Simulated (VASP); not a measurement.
Method: r2SCAN meta-GGA, VASP's PBE PAW potentials (set 64) (plane waves; VASP).

The input files of a VASP run:

KPOINTS:
```
Automatic mesh
0
Gamma
13 13 13
0 0 0
```

**POSCAR**
```
Mg2Sn
1
    0.0000000000     3.3729048866     3.3729048866
    3.3729048866     0.0000000000     3.3729048866
    3.3729048866     3.3729048866     0.0000000000
Mg Sn
2 1
Direct
  0.2500000000   0.2500000000   0.2500000000
  0.7500000000   0.7500000000   0.7500000000
  0.0000000000   0.0000000000   0.0000000000
```

INCAR:
```
SYSTEM = Mg2Sn
PREC = Accurate; ENCUT = 400; LREAL = .FALSE.
LASPH = .TRUE.; NBANDS = 39
EDIFF = 1E-7; NELM = 100; ALGO = Normal
LMAXMIX = 4; LMIXTAU = .TRUE.
ISMEAR = 0; SIGMA = 0.01
METAGGA = R2SCAN
LWAVE = .FALSE.; LCHARG = .FALSE.; NEDOS = 1001
LOPTICS = .TRUE.; LPEAD = .TRUE.; CSHIFT = 0.1
```

POTCAR, in this order: Mg Sn_d (PBE.64 set). Program: vasp_std.

What VASP printed:

**OSZICAR**
```
       N       E                     dE             d eps       ncg     rms          rms(c)
DAV:   1     0.121597558325E+03    0.12160E+03   -0.55404E+03  7816   0.421E+02
DAV:   2    -0.149202382637E+02   -0.13652E+03   -0.12393E+03  7149   0.219E+02
DAV:   3    -0.355352741403E+02   -0.20615E+02   -0.20387E+02  7842   0.481E+01
DAV:   4    -0.362743849436E+02   -0.73911E+00   -0.73862E+00  8007   0.975E+00
DAV:   5    -0.362896662466E+02   -0.15281E-01   -0.15280E-01  8682   0.141E+00    0.459E+00
DAV:   6    -0.339075414367E+02    0.23821E+01   -0.54960E-01  7428   0.469E+00    0.222E+00
DAV:   7    -0.333344376947E+02    0.57310E+00   -0.34552E-01  8638   0.259E+00    0.474E-01
DAV:   8    -0.338408264445E+02   -0.50639E+00   -0.25250E-01  6972   0.211E+00    0.625E-01
DAV:   9    -0.338247015502E+02    0.16125E-01   -0.44631E-02  7000   0.907E-01    0.397E-01
DAV:  10    -0.338273150787E+02   -0.26135E-02   -0.15060E-02  6853   0.439E-01    0.865E-02
DAV:  11    -0.338262268170E+02    0.10883E-02   -0.26189E-03  7315   0.240E-01    0.550E-02
DAV:  12    -0.338287670596E+02   -0.25402E-02   -0.20103E-03  6860   0.206E-01    0.353E-02
DAV:  13    -0.338263284647E+02    0.24386E-02   -0.58721E-04  7451   0.874E-02    0.419E-02
DAV:  14    -0.338258741136E+02    0.45435E-03   -0.77717E-05  7912   0.288E-02    0.414E-02
DAV:  15    -0.338274879953E+02   -0.16139E-02   -0.99512E-04  6797   0.147E-01    0.173E-02
DAV:  16    -0.338278913729E+02   -0.40338E-03   -0.29904E-04  7134   0.766E-02    0.132E-02
DAV:  17    -0.338278727380E+02    0.18635E-04   -0.69713E-06  7786   0.970E-03    0.805E-03
DAV:  18    -0.338278801010E+02   -0.73630E-05   -0.12519E-06  7571   0.357E-03    0.435E-03
DAV:  19    -0.338278849680E+02   -0.48670E-05   -0.27052E-07  7576   0.170E-03    0.124E-03
DAV:  20    -0.338278832564E+02    0.17117E-05   -0.25251E-07  7210   0.226E-03    0.629E-04
DAV:  21    -0.338278803633E+02    0.28930E-05   -0.68498E-08  7180   0.950E-04    0.329E-04
DAV:  22    -0.338278794381E+02    0.92525E-06   -0.68359E-08  7035   0.874E-04    0.191E-04
DAV:  23    -0.338278791190E+02    0.31910E-06   -0.34274E-09  5563   0.237E-04    0.964E-05
DAV:  24    -0.338278791645E+02   -0.45515E-07   -0.79655E-10  4053   0.103E-04
   1 F= -.33827879E+02 E0= -.33827879E+02  d E =-.342461E-22
 imaginary and real dielectric function
```

File OUTCAR:
```
------------------------ aborting loop because EDIFF is reached ----------------------------------------
  FORCE on cell =-STRESS in cart. coord.  units (eV):
  Direction    XX          YY          ZZ          XY          YZ          ZX
  --------------------------------------------------------------------------------------
  Total        0.0421395      0.0421395      0.0421395     -0.0000000      0.0000000     -0.0000000
  in kB        0.8797464      0.8797464      0.8797464     -0.0000000      0.0000000     -0.0000000
  external PRESSURE =       0.8797464 kB  Pullay stress =       0.0000000 kB
  volume of cell :       76.74
      direct lattice vectors                 reciprocal lattice vectors
     0.000000000  3.372904887  3.372904887    -0.148240172  0.148240172  0.148240172
     3.372904887  0.000000000  3.372904887     0.148240172 -0.148240172  0.148240172
     3.372904887  3.372904887  0.000000000     0.148240172  0.148240172 -0.148240172
 POSITION                                       TOTAL-FORCE (eV/Angst)
 -----------------------------------------------------------------------------------
      1.68645      1.68645      1.68645         0.000000      0.000000      0.000000
      5.05936      5.05936      5.05936        -0.000000     -0.000000     -0.000000
      0.00000      0.00000      0.00000         0.000000     -0.000000     -0.000000
 -----------------------------------------------------------------------------------
    total drift:                                0.000000     -0.000000      0.000000
  FREE ENERGIE OF THE ION-ELECTRON SYSTEM (eV)
  ---------------------------------------------------
  free  energy   TOTEN  =       -33.8278791645 eV

  energy  without entropy=      -33.8278791645  energy(sigma->0) =      -33.82787916

 plasma frequency squared (from intraband transitions) (eV^2)
  --------------------------------------------------------------------------------------
       0.000       0.000       0.000
       0.000       0.000       0.000
       0.000       0.000       0.000

 plasma frequency squared (from interband transitions, int dw w eps(2)(w)) (eV^2)
  --------------------------------------------------------------------------------------
     200.734       0.000      -0.000       0.000       0.000       0.000
      -0.000      -0.000     200.734       0.000      -0.000       0.000
       0.000      -0.000      -0.000      -0.000     200.734       0.000
```
(Selected blocks of OUTCAR.)

### OUTCAR
```
 val. band max:        4.2352395871   @ k =   0.0000   0.0000   0.0000

 cond. band min:       4.4412182801   @ k =   0.4615   0.4615   0.0000


 Fermi energy:         4.2984390004

 k-point     1 :       0.0000    0.0000    0.0000
  band No.  band energies     occupation
      1     -17.2239      2.00000
      2     -17.2239      2.00000
      3     -17.2239      2.00000
      4     -17.1759      2.00000
      5     -17.1759      2.00000
      6      -5.2856      2.00000
      7       4.2352      2.00000
      8       4.2352      2.00000
      9       4.2352      2.00000
     10       6.2794      0.00000
     11       6.6439      0.00000
     12       6.6439      0.00000
     13       6.6439      0.00000
     14       9.1934      0.00000
     15      10.0130      0.00000
     16      10.0130      0.00000
     17      10.7735      0.00000
     18      10.7735      0.00000
     19      10.7735      0.00000
     20      14.4880      0.00000
     21      21.8329      0.00000
     22      21.8329      0.00000
     23      21.8329      0.00000
     24      22.6786      0.00000
     25      22.6786      0.00000
     26      22.6786      0.00000
     27      23.2301      0.00000
     28      23.2301      0.00000
     29      23.2301      0.00000
     30      23.8514      0.00000
     31      23.8514      0.00000
     32      28.5104      0.00000
     33      28.5104      0.00000
     34      29.7028      0.00000
     35      29.7028      0.00000
     36      29.7028      0.00000
     37      32.0596      0.00000
     38      32.1027      0.00000
     39      33.5129      0.00000

 k-point     2 :       0.0769    0.0000    0.0000
  band No.  band energies     occupation
      1     -17.2238      2.00000
      2     -17.2236      2.00000
      3     -17.2236      2.00000
      4     -17.1758      2.00000
      5     -17.1758      2.00000
      6      -5.2343      2.00000
      7       3.6305      2.00000
      8       4.1520      2.00000
      9       4.1520      2.00000
...
```

Unless said otherwise, spin-orbit coupling is left out, though it shifts the bands of the heavy elements here.

The compound is Mg2Sn in the antifluorite structure. It was relaxed first.
